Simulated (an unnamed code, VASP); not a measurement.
# CeSb2Rh2 in VASP and in the unnamed code

```
CELL_PARAMETERS angstrom
0.00000 4.45665 0.00000
4.45665 0.00000 0.00000
2.22832 2.22832 -5.05365
ATOMIC_POSITIONS crystal
Sb 0.37500 0.37500 0.25000
Sb 0.62500 0.62500 0.75000
Ce 0.00000 0.00000 0.00000
Rh 0.75000 0.25000 0.50000
Rh 0.25000 0.75000 0.50000
```

The cell was built by a generator and needn't be a form met in nature.

Alike in both runs: task single point; functional PBE; k mesh 5 × 5 × 5; occupations tetrahedron; no spin polarisation.

```csv
,VASP,unnamed code
version,VASP 6.6.1,unnamed code
potentials or method,"VASP PAW PBE potentials, release 64 (Sb, Ce, Rh_pv)",PAW plane waves
plane-wave cutoff (eV),520,420
valence electrons in the cell,52,76
```

|  | VASP | unnamed code | unnamed code less VASP |
| --- | --- | --- | --- |
| gap on the k mesh at the Fermi level (eV) | none | none | - |
| pressure (GPa) | 11.9 | 12.1 | +0.20 |
| largest component of the traceless stress (GPa) | 9.43 | 9.07 | -0.359 |
| rms of the force components (eV/Å) | 0.781 | 0.726 | -0.0550 |

Atom by atom the forces differ by 0.055 eV/Å (rms over components). A gap of «none» marks a metal or a gap that the smearing closes. The two sets of potentials don't hold the same shells in valence. The unnamed code warned: «band_table_not_solved_further».

Caveats: without U or exact exchange the f levels are misplaced, which can close gaps and shift moments and volumes; forces of over 1 eV/Å show positions far from the minimum, so gaps and moduli don't describe the material at rest; tetrahedron occupations give inexact forces and stress in metals. The runs have no spin-orbit coupling, so splittings on Ce, Sb are missing. Spin polarisation is off, so any magnetic state and its effect on volume and gap are missing.

Time and hardware:

|  | VASP | unnamed code |
| --- | --- | --- |
| wall time | not given | 7.4 s |
| run on | 1 core | 1 thread |
| processor | Intel Xeon Platinum 8259CL (Skylake/Cascade Lake) | Arm Neoverse V2 |
| launch command | `mpirun -np 1 vasp_std > vasp.out` | `dft run input.yaml --threads 1 --pin off --max-ram 2560MiB --backend cpu --events-out ev --progress --plain --runs-dir out` |

Each run was timed once on a host shared with other jobs, which can slow it. A time includes anything else that the run computed. The unnamed code was a development build. These times show the scale of the cost.
